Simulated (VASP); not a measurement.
Method: PBE GGA, VASP's PBE PAW potentials (set 64) (plane waves; VASP 6.6.1).

A VASP calculation is set up with these files.

File KPOINTS:
```
Automatic mesh
0
Gamma
9 9 9
0 0 0
```

INCAR:
```
ALGO = Normal   # blocked Davidson
ISMEAR = 1   # Methfessel-Paxton
GGA = PE
ISIF = 2   # forces and stress, cell fixed
PREC = Accurate
EDIFF = 1E-6   # SCF stop (eV)
LASPH = T
ENCUT = 400   # plane-wave cut-off (eV)
LREAL = F   # projection in real space or not
LWAVE = F
LMAXMIX = 6   # l cut-off of mixed one-centre charges
LCHARG = F
SYSTEM = LaH2
NELM = 100
SIGMA = 0.1
```

File POSCAR:
```
LaH2
1
    0.0000000000     2.8281700000     2.8281700000
    2.8281700000     0.0000000000     2.8281700000
    2.8281700000     2.8281700000     0.0000000000
La H
1 2
Direct
  0.0000000000   0.0000000000   0.0000000000
  0.7500000000   0.7500000000   0.7500000000
  0.2500000000   0.2500000000   0.2500000000
```

POTCAR, in this order: La H (PBE.64 set). Program: vasp_std.

The run wrote:

### OSZICAR
```
       N       E                     dE             d eps       ncg     rms          rms(c)
DAV:   1     0.103507274462E+03    0.10351E+03   -0.38471E+03   700   0.129E+03
DAV:   2    -0.854649879795E+01   -0.11205E+03   -0.11014E+03  1156   0.229E+02
DAV:   3    -0.137910135889E+02   -0.52445E+01   -0.52076E+01   878   0.865E+01
DAV:   4    -0.142049187810E+02   -0.41391E+00   -0.41356E+00  1384   0.204E+01
DAV:   5    -0.142152856637E+02   -0.10367E-01   -0.10364E-01  1216   0.284E+00    0.495E+00
DAV:   6    -0.136798692350E+02    0.53542E+00   -0.77023E-01  1286   0.618E+00    0.247E+00
DAV:   7    -0.135480274348E+02    0.13184E+00   -0.58748E-01  1128   0.504E+00    0.642E-01
DAV:   8    -0.135517838679E+02   -0.37564E-02   -0.24085E-02  1320   0.192E+00    0.224E-01
DAV:   9    -0.135519865219E+02   -0.20265E-03   -0.19476E-03  1352   0.554E-01    0.760E-02
DAV:  10    -0.135519321155E+02    0.54406E-04   -0.48498E-04  1174   0.174E-01    0.153E-02
DAV:  11    -0.135519326908E+02   -0.57530E-06   -0.15577E-05  1304   0.335E-02    0.538E-03
DAV:  12    -0.135519315987E+02    0.10921E-05   -0.55089E-06  1310   0.230E-02    0.197E-03
DAV:  13    -0.135519317084E+02   -0.10961E-06   -0.14984E-07   914   0.524E-03
   1 F= -.13551932E+02 E0= -.13551548E+02  d E =-.115221E-02
```

**OUTCAR**
```
------------------------ aborting loop because EDIFF is reached ----------------------------------------
  FORCE on cell =-STRESS in cart. coord.  units (eV):
  Direction    XX          YY          ZZ          XY          YZ          ZX
  --------------------------------------------------------------------------------------
  Total       -0.0844657     -0.0844657     -0.0844657     -0.0000000     -0.0000000      0.0000000
  in kB       -2.9911939     -2.9911939     -2.9911939     -0.0000000     -0.0000000      0.0000000
  external PRESSURE =      -2.9911939 kB  Pullay stress =       0.0000000 kB
  volume of cell :       45.24
      direct lattice vectors                 reciprocal lattice vectors
     0.000000000  2.828170000  2.828170000    -0.176792767  0.176792767  0.176792767
     2.828170000  0.000000000  2.828170000     0.176792767 -0.176792767  0.176792767
     2.828170000  2.828170000  0.000000000     0.176792767  0.176792767 -0.176792767
 POSITION                                       TOTAL-FORCE (eV/Angst)
 -----------------------------------------------------------------------------------
      0.00000      0.00000      0.00000         0.000000      0.000000      0.000000
      4.24226      4.24226      4.24226        -0.000000     -0.000000     -0.000000
      1.41409      1.41409      1.41409         0.000000      0.000000      0.000000
 -----------------------------------------------------------------------------------
    total drift:                                0.000000     -0.000000      0.000000
  FREE ENERGIE OF THE ION-ELECTRON SYSTEM (eV)
  ---------------------------------------------------
  free  energy   TOTEN  =       -13.5519317084 eV

  energy  without entropy=      -13.5507794961  energy(sigma->0) =      -13.55154764
```
(Selected blocks of OUTCAR.)

The structure comes from a computed database's LaH2 entry (Fm-3m); how it stands against other phases isn't given here. The cell was not relaxed at this level. The electron count is odd and the run is not spin-polarised, which forces a metal.
